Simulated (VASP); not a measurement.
Level of theory: PBE GGA, VASP's PBE PAW potentials (set 64) (plane waves; VASP).

A VASP calculation is set up with these files.

File POSCAR:
```
WC
1
    1.4550000000    -2.5201340000     0.0000000000
    1.4550000000     2.5201340000     0.0000000000
    0.0000000000     0.0000000000     2.8400000000
W C
1 1
Direct
  0.0000000000   0.0000000000   0.0000000000
  0.3333330000   0.6666670000   0.5000000000
```

**INCAR**
```
SYSTEM = WC
PREC = Accurate
ENCUT = 520
EDIFF = 1E-6
NELM = 100
ALGO = Normal
LREAL = .FALSE.
LASPH = .TRUE.
ISMEAR = 1
SIGMA = 0.1
GGA = PE
LMAXMIX = 6
LWAVE = .FALSE.
LCHARG = .FALSE.
ISIF = 2
```

**KPOINTS**
```
Automatic mesh
0
Monkhorst-Pack
10 10 9
0 0 0
```

POTCAR, in this order: W_sv C (PBE.64 set). Program: vasp_std.

What VASP printed:

**OSZICAR**
```
       N       E                     dE             d eps       ncg     rms          rms(c)
DAV:   1     0.111627030410E+03    0.11163E+03   -0.99077E+03  3900   0.154E+03
DAV:   2    -0.214592573296E+02   -0.13309E+03   -0.12979E+03  4485   0.382E+02
DAV:   3    -0.254812175115E+02   -0.40220E+01   -0.39846E+01  4726   0.614E+01
DAV:   4    -0.255206214843E+02   -0.39404E-01   -0.39392E-01  4303   0.641E+00
DAV:   5    -0.255209387055E+02   -0.31722E-03   -0.31721E-03  4610   0.597E-01    0.323E+01
DAV:   6    -0.225374068386E+02    0.29835E+01   -0.96036E+00  4405   0.318E+01    0.855E+00
DAV:   7    -0.224705599195E+02    0.66847E-01   -0.41093E-01  4040   0.583E+00    0.615E+00
DAV:   8    -0.224438707619E+02    0.26689E-01   -0.68758E-02  4325   0.260E+00    0.863E-01
DAV:   9    -0.224430348532E+02    0.83591E-03   -0.29932E-03  4195   0.484E-01    0.142E-01
DAV:  10    -0.224429812686E+02    0.53585E-04   -0.27972E-04  4630   0.221E-01    0.614E-02
DAV:  11    -0.224429805253E+02    0.74338E-06   -0.11557E-05  4200   0.367E-02    0.964E-03
DAV:  12    -0.224429798258E+02    0.69944E-06   -0.31284E-06  4025   0.184E-02
   1 F= -.22442980E+02 E0= -.22442898E+02  d E =-.245773E-03
```

**OUTCAR**
```
------------------------ aborting loop because EDIFF is reached ----------------------------------------
  FORCE on cell =-STRESS in cart. coord.  units (eV):
  Direction    XX          YY          ZZ          XY          YZ          ZX
  --------------------------------------------------------------------------------------
  Total        0.7050982      0.7050983      0.6394369      0.0000000      0.0000000      0.0000000
  in kB       54.2406948     54.2406981     49.1896051      0.0000000      0.0000000      0.0000000
  external PRESSURE =      52.5569993 kB  Pullay stress =       0.0000000 kB
  volume of cell :       20.83
      direct lattice vectors                 reciprocal lattice vectors
     1.455000000 -2.520134000  0.000000000     0.343642612 -0.198402148  0.000000000
     1.455000000  2.520134000  0.000000000     0.343642612  0.198402148  0.000000000
     0.000000000  0.000000000  2.840000000     0.000000000  0.000000000  0.352112676
 POSITION                                       TOTAL-FORCE (eV/Angst)
 -----------------------------------------------------------------------------------
      0.00000      0.00000      0.00000         0.000000      0.000000      0.000000
      1.45500      0.84005      1.42000        -0.000000     -0.000000      0.000000
 -----------------------------------------------------------------------------------
    total drift:                                0.000000     -0.000385      0.000000
  FREE ENERGIE OF THE ION-ELECTRON SYSTEM (eV)
  ---------------------------------------------------
  free  energy   TOTEN  =       -22.4429798258 eV

  energy  without entropy=      -22.4427340526  energy(sigma->0) =      -22.44289790
```
(Selected blocks of OUTCAR.)

File OUTCAR:
```
 val. band max:       11.0279142277   @ k =  -0.1500   0.0500   0.4444

 cond. band min:      11.0814478414   @ k =  -0.0500   0.0500   0.2222


 Fermi energy:        11.0484644756

 k-point     1 :       0.0500    0.0500    0.0000
  band No.  band energies     occupation
      1     -62.9809      2.00000
      2     -26.9581      2.00000
      3     -26.9255      2.00000
      4     -26.8790      2.00000
      5      -3.1990      2.00000
      6       6.7803      2.00000
      7       7.4604      2.00000
      8       7.8923      2.00000
      9      10.5604      2.00000
     10      14.1698      0.00000
     11      14.8686      0.00000
     12      16.2346      0.00000
     13      16.4920      0.00000

 k-point     2 :       0.1500    0.0500    0.0000
  band No.  band energies     occupation
      1     -62.9685      2.00000
      2     -27.1023      2.00000
      3     -26.9346      2.00000
      4     -26.9228      2.00000
      5      -2.5906      2.00000
      6       6.2449      2.00000
      7       7.5281      2.00000
      8       8.4438      2.00000
      9       9.4790      2.00000
     10      13.9368      0.00000
     11      15.2842      0.00000
     12      16.1261      0.00000
     13      16.1318      0.00000

 k-point     3 :       0.2500    0.0500    0.0000
  band No.  band energies     occupation
      1     -62.9513      2.00000
      2     -27.3419      2.00000
      3     -26.9833      2.00000
      4     -26.9015      2.00000
      5      -1.6551      2.00000
      6       5.2703      2.00000
      7       7.8873      2.00000
      8       8.4672      2.00000
      9       9.2627      2.00000
     10      13.6273      0.00000
     11      14.5369      0.00000
     12      15.7960      0.00000
     13      17.2346      0.00000

 k-point     4 :       0.3500    0.0500    0.0000
  band No.  band energies     occupation
      1     -62.9357      2.00000
      2     -27.5513      2.00000
      3     -27.0374      2.00000
...
```

Unless said otherwise, spin-orbit coupling is left out, though it shifts the bands of the heavy elements here.

The compound is WC in the wc structure. The cell was not relaxed at this level. The run is one of a series of settings (KPOINTS 10×10×9 Monkhorst-Pack mesh against the base run), some of them coarse on purpose. The small gap between the printed band edges is an artefact of this k-mesh, which misses the states at the Fermi level: WC is a metal.
